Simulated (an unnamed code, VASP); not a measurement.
# Al (Al slab, plane (1, 1, 2)) in two plane-wave programs

Aim: how closely do two programs agree when they are given the same cell, functional and k mesh? Of the first pair: The structure shown is the start of the unnamed-code relaxation below; VASP solves that cell, so the two are compared at the walk's first step.

Method: plane waves, with VASP 6.6.1 beside it; PBE, in the unnamed code.

## (1) The starting structure

The cell holds 24 atoms: 24 Al. Cell: a = 2.862 Å, b = 7.011 Å, c = 30.005 Å, α = 90.0°, β = 90.0°, γ = 90.0°. Vacuum lies along c.

## (2) the unnamed code: relaxation, PBE

The unnamed code runs on its PAW soft_1 files.

The two programs are compared at the cell with which this relaxation starts, whose forces are those of its first step.

Contents of input.yaml:

```yaml
crystal:
  lattice:
    - [2.862347037, 0.0, 0.0]
    - [0.0, 7.0112897075, 0.0]
    - [0.0, 0.0, 30.0046335726]
  atoms:
    - { symbol: Al, position: [0.5, 0.6666666668, 0.1666409286] }
    - { symbol: Al, position: [0.0, 0.3333333334, 0.1941796224] }
    - { symbol: Al, position: [0.5, 1.0e-10, 0.2217183161] }
    - { symbol: Al, position: [0.0, 0.6666666668, 0.2492570099] }
    - { symbol: Al, position: [0.5, 0.3333333334, 0.2767957037] }
    - { symbol: Al, position: [0.0, 1.0e-10, 0.3043343975] }
    - { symbol: Al, position: [0.5, 0.6666666667, 0.3318730913] }
    - { symbol: Al, position: [0.0, 0.3333333334, 0.3594117851] }
    - { symbol: Al, position: [0.5, 1.0e-10, 0.3869504789] }
    - { symbol: Al, position: [0.0, 0.6666666667, 0.4144891727] }
    - { symbol: Al, position: [0.5, 0.3333333334, 0.4420278665] }
    - { symbol: Al, position: [1.0, 1.0e-10, 0.4695665602] }
    - { symbol: Al, position: [0.5, 0.6666666667, 0.497105254] }
    - { symbol: Al, position: [0.0, 0.3333333334, 0.5246439478] }
    - { symbol: Al, position: [0.5, 0.0, 0.5521826416] }
    - { symbol: Al, position: [0.0, 0.6666666667, 0.5797213354] }
    - { symbol: Al, position: [0.5, 0.3333333334, 0.6072600292] }
    - { symbol: Al, position: [1.0, 0.0, 0.634798723] }
    - { symbol: Al, position: [0.5, 0.6666666667, 0.6623374168] }
    - { symbol: Al, position: [0.0, 0.3333333334, 0.6898761106] }
    - { symbol: Al, position: [0.5, 0.0, 0.7174148043] }
    - { symbol: Al, position: [0.0, 0.6666666667, 0.7449534981] }
    - { symbol: Al, position: [0.5, 0.3333333333, 0.7724921919] }
    - { symbol: Al, position: [0.0, 0.0, 0.8000308857] }
kpoints:
  mp_grid: { grid: [8, 4, 1] }
hamiltonian:
  xc: pbe
  pseudopotentials: { kind: paw, paw: { folder: soft_1 } }
scf:
  occupations: { method: fermi_dirac, width: 0.1 }
relax:
  f_tol: 0.03
  max_steps: 80
  constraints: [{ sites: [0, 1, 2, 3] }]
```

On the command line:

```console
dft run input.yaml --threads 4 --pin off --max-ram 15360MiB --backend cpu --events-out ev --progress --plain --runs-dir out
```

Numbers of over 12 decimals in the logs are rounded to 6 here.

Output:

```text
Warning: crystal.symmetry: narrowed to the stabiliser of the relax constraints — unitary ops 4 → 2; lowered at sites 0, 1, 2, 3, 20, 21, 22, 23 (the operations that carried what is held of a site onto what its image site leaves free; the constrained walk keeps no symmetry that its constraints do not admit)
Engine: dft, aarch64-unknown-linux-gnu
Pseudopotentials: kind: paw
Pseudopotential: Al, paw, valence charge 3, recommended cutoff 420 eV (normal), soft_1/Al.paw
Functional definition: PBE
  parameter kappa = 0.804
  parameter beta = 0.066725
  exchange = pbe_x(kappa = kappa, mu = beta*pi^2/3)
  correlation = pbe_c(beta = beta)
Crystal: 24 atoms, lattice volume = 602.155 Å³
Basis set: ecut = 420 eV, 11819 PW (Γ), exchange–correlation on 40×96×432 points (8 copies of the dense FFT grid, shifted against one another)
Bands: 60, of which v1, the nominal top of the filled ones, is band 36 counted from 1 (35 counted from 0)
Symmetry: 2 space group operations
k-points: 15 of 32 (time reversal used)
Non-local potential: Al, projectors of the file, l = 0: 2, l = 1: 2, l = 2: 1
PAW form: soft (Blöchl's): semilocal exchange-correlation on the pseudo side does not see the compensation charge
PAW one-centre angular grid: Al, 110 points (default); XC on 64 Gauss nodes
Initial density: superposition of atomic densities (neutral atoms: chi_scale 0, normalization atom)
Initial wavefunctions: pseudopotential atomic-orbital guess
Functional: x = pbe(κ = 0.804, μ = 0.219515), c = pbe(β = 0.066725)
SCF iter   1: F=—  HF=-12900.371805 eV  |F-HF|=—  |Δ(HF+E_count)|=         —  Δρ=2.10e-2  dr2=3.82e1  ethr=3.10e-3  ⟨swp⟩=9.6  Hψ=5408  notcnv=0  defer=15
preconditioner: auto → LDOS  [metal: Δε(μ)=0.022 eV  Ē_g=6.704 eV  σ=0.100 eV  W_gap=0.06  n_scr=66 (ndim 8)  ℏωp=12.8 eV  f_vac=0.240  D(μ)=9.48/eV (n_scr^D=42)  β→1.0]
SCF iter   2: F=—  HF=-12897.924449 eV  |F-HF|=—  |Δ(HF+E_count)|=    2.45e0  Δρ=7.06e-3  dr2=1.27e0  ethr=3.10e-3  ⟨swp⟩=5.7  Hψ=2341  notcnv=0  defer=61
SCF iter   3: F=—  HF=-12897.884808 eV  |F-HF|=—  |Δ(HF+E_count)|=   3.96e-2  Δρ=1.73e-3  dr2=8.92e-2  ethr=1.76e-3  ⟨swp⟩=4.0  Hψ=1696  notcnv=0  defer=61
SCF iter   4: F=—  HF=-12897.874343 eV  |F-HF|=—  |Δ(HF+E_count)|=   1.05e-2  Δρ=3.65e-4  dr2=1.73e-3  ethr=1.24e-4  ⟨swp⟩=2.1  Hψ=1391  notcnv=0  defer=61
SCF iter   5: F=—  HF=-12897.874857 eV  |F-HF|=—  |Δ(HF+E_count)|=   5.14e-4  Δρ=1.12e-4  dr2=2.60e-4  ethr=2.40e-6  ⟨swp⟩=2.5  Hψ=1568  notcnv=0  defer=61
SCF iter   6: F=-12897.874852 eV  HF=-12897.874854 eV  |F-HF|=2.41e-6  |Δ(HF+E_count)|=   2.55e-6  Δρ=1.86e-5  dr2=6.37e-6  ethr=3.12e-8  ⟨swp⟩=3.8  Hψ=3686  notcnv=0
SCF 1 converged in 6 iterations: F = -12897.874852 eV  dr2 = 6.37e-6
  greatest PAW one-centre occupation: 0.487 electrons in one spin orbital (limit 2), on the Al atom at site 0 (counted from 0), in its partial waves of l = 0
relax step   1: F+E_penalty+E_count = -12897.87485191 eV  Δ(F+E_penalty+E_count) = +0.000e0 eV  max|allowed force component| = 2.307e-1 eV/Å  Δτ_max = 0.0000 Å  (6 SCF iters, dr2 threshold 2.25e-5 eV, accepted)
[...]
relax step   2: F+E_penalty+E_count = -12897.90480317 eV  Δ(F+E_penalty+E_count) = -2.995e-2 eV  max|allowed force component| = 5.658e-2 eV/Å  Δτ_max = 0.1033 Å  (5 SCF iters, dr2 threshold 3.33e-6 eV, accepted)
[...]
relax step   3: F+E_penalty+E_count = -12897.90678800 eV  Δ(F+E_penalty+E_count) = -1.985e-3 eV  max|allowed force component| = 8.915e-3 eV/Å  Δτ_max = 0.0253 Å  (5 SCF iters, accepted)
SCF converged after 5 iterations
Free energy (F): -12897.906788 eV
Harris-Foulkes:  -12897.906788 eV  (|F-HF|=1.79e-9)
Internal energy: -12897.604245 eV  (E = F + TS)
E sigma→0 (E₀):  -12897.755517 eV
Entropy (-TS):   -0.302543 eV (-12.606 meV/atom)
Fermi energy:    3.823312 eV
--- Per-component energies (eV) ---
  E_band       = -31.081338
  E_kinetic    = 527.660388
  E_local      = -13170.342430  (includes V_loc(G=0)·N_el)
  E_nonlocal   = 240.990190
  E_hartree    = 6572.076184
  E_xc         = -896.952085
  E_vxc        = -689.881232  (∫ρ·V_xc dr)
  E_paw        = -11265.370512  (= ΣΔE_a)
  E_vpaw       = -83.652225  (= ΣTr[D̂ρ^β])
  E_aug_tail   = -0.000051  (compensation charges beyond the density's cutoff)
  E_ewald      = 5094.334070
  E_smearing   = -0.302543  (= −TS)
  E_closure    = -0.000000  (closes the sum)
  Σ components = -12897.906788   (vs F -12897.906788, Δ=0.00e0)
--- Forces (eV/Å), atoms counted from 1 ---
  atom   1  Al    -0.00000000    -0.03377674     0.11973250
  atom   2  Al    -0.00000000     0.02524857     0.06806397
  atom   3  Al    -0.00000000     0.06978357    -0.25433993
  atom   4  Al    -0.00000000    -0.07016959     0.07522420
  atom   5  Al     0.00000000    -0.00002767    -0.00291933
  atom   6  Al    -0.00000000     0.00140437    -0.00280024
  atom   7  Al     0.00000000    -0.00286738    -0.00305996
  atom   8  Al     0.00000000     0.00069292    -0.00507942
  atom   9  Al    -0.00000000     0.00222879     0.00117407
  atom  10  Al     0.00000000     0.00057610     0.00679764
  atom  11  Al     0.00000000     0.00242657     0.00198284
  atom  12  Al    -0.00000000    -0.00249401     0.00141151
  atom  13  Al     0.00000000     0.00210537    -0.00143353
  atom  14  Al    -0.00000000     0.00037284    -0.00486675
  atom  15  Al    -0.00000000    -0.00029073    -0.00571884
  atom  16  Al     0.00000000    -0.00387043     0.00370567
  atom  17  Al     0.00000000    -0.00036663     0.00596496
  atom  18  Al    -0.00000000     0.00465466     0.00800013
  atom  19  Al     0.00000000     0.00116656     0.00679652
  atom  20  Al    -0.00000000     0.00038254     0.00034814
  atom  21  Al    -0.00000000    -0.00320814    -0.00803949
  atom  22  Al     0.00000000     0.00166071    -0.00891513
  atom  23  Al     0.00000000     0.00705058    -0.00463435
  atom  24  Al     0.00000000    -0.00267599     0.00261773
  max |Σ_I F_I| component: 1.29e-5 eV/Å
--- Relaxed structure (3 steps of the walk, 3 accepted, 0 SCFs on fresh bases) ---
  F+E_penalty+E_count = -12897.90678800 eV   max|allowed force component| = 8.915e-3 eV/Å
  atoms:
    - { symbol: Al, position: [0.500000, 0.666667, 0.166641] }
    - { symbol: Al, position: [0.0, 0.333333, 0.194180] }
    - { symbol: Al, position: [0.500000, 3.3333331264824064e-11, 0.221718] }
    - { symbol: Al, position: [0.0, 0.666667, 0.249257] }
    - { symbol: Al, position: [0.500000, 0.333748, 0.277400] }
    - { symbol: Al, position: [-5.001376740655483e-19, -0.00183909, 0.303849] }
    - { symbol: Al, position: [0.500000, 0.665465, 0.330965] }
    - { symbol: Al, position: [-7.68050131403682e-19, 0.330509, 0.359497] }
    - { symbol: Al, position: [0.500000, -0.00254703, 0.386701] }
    - { symbol: Al, position: [-5.027767843461288e-19, 0.664818, 0.413961] }
    - { symbol: Al, position: [0.500000, 0.332580, 0.441478] }
    - { symbol: Al, position: [1.000000, 0.000611659, 0.468970] }
    - { symbol: Al, position: [0.500000, 0.667949, 0.496296] }
    - { symbol: Al, position: [7.169671595639388e-19, 0.335970, 0.523630] }
    - { symbol: Al, position: [0.500000, 0.00356307, 0.551080] }
    - { symbol: Al, position: [1.2772192072418965e-18, 0.671363, 0.578934] }
    - { symbol: Al, position: [0.500000, 0.338501, 0.605510] }
    - { symbol: Al, position: [1.000000, 0.00300048, 0.633521] }
    - { symbol: Al, position: [0.500000, 0.669781, 0.662785] }
    - { symbol: Al, position: [7.169341511031958e-19, 0.335970, 0.687422] }
    - { symbol: Al, position: [0.500000, 0.00228454, 0.714236] }
    - { symbol: Al, position: [-1.6328761951850722e-19, 0.666066, 0.747458] }
    - { symbol: Al, position: [0.500000, 0.332102, 0.769596] }
    - { symbol: Al, position: [1.4195605513262414e-18, 0.00521997, 0.796095] }
```

It took 33 s on 4 threads of Arm Neoverse V1, shared host; peak memory 1.2 GiB.

(Part 1 of 3 ends here.)

[Lines on the potential files, build, host, timing and source positions are cut from VASP's logs without a mark.]

[Logs are printed without paths, hosts, clocks, repeated set-up lines and the standing remarks that a program may print on its own settings, such as how far it seeks lower states.]

[Hosts, paths, dates, database ids (printed as entryN), source tags and the programs' standing remarks are cut or masked in the printed files.]

[VASP runs that did not converge can be left out without a line of their own.]
